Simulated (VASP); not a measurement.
The cell holds one C (diamond) (110) slab, with vacuum along c, ions free to move until forces fall under 0.03 eV/Å, no reconstruction beyond this cell, dipole correction on.

Data:

```yaml
crystal:
  lattice:
    - [3.57325, 0.00000, 0.00000]
    - [0.00000, 2.52667, 0.00000]
    - [0.00000, 0.00000, 25.13293]
  atoms:
    - { symbol: C, position: [0.15497, 0.00000, 0.66914] }
    - { symbol: C, position: [0.34503, 0.50000, 0.66914] }
    - { symbol: C, position: [0.63478, 0.50000, 0.62704] }
    - { symbol: C, position: [0.86522, 0.00000, 0.62704] }
    - { symbol: C, position: [0.12580, 0.00000, 0.57530] }
    - { symbol: C, position: [0.37420, 0.50000, 0.57530] }
    - { symbol: C, position: [0.62554, 0.50000, 0.52521] }
    - { symbol: C, position: [0.87446, 0.00000, 0.52521] }
    - { symbol: C, position: [0.12554, 0.00000, 0.47479] }
    - { symbol: C, position: [0.37446, 0.50000, 0.47479] }
    - { symbol: C, position: [0.62580, 0.50000, 0.42470] }
    - { symbol: C, position: [0.87420, 0.00000, 0.42470] }
    - { symbol: C, position: [0.13478, 0.00000, 0.37296] }
    - { symbol: C, position: [0.36522, 0.50000, 0.37296] }
    - { symbol: C, position: [0.65497, 0.50000, 0.33086] }
    - { symbol: C, position: [0.84503, 0.00000, 0.33086] }
```

Computed with PBE GGA, VASP's PBE PAW potentials (set 64) (plane waves; VASP 6.6.1). Numerical set-up: 450 eV cut-off, 8×11×1 Γ-centred mesh, first-order Methfessel-Paxton smearing of 0.10 eV, potentials C.

Slab and bulk use different k-meshes, so the surface energy is good to a few per cent at best.

- surface energy = 5.16 J/m²
- work function = 5.33 eV
- band gap (on the k-mesh) = none (metal, semimetal or under 0.01 eV)

The cell is a thin slab with vacuum, built from C (diamond): (110) face.
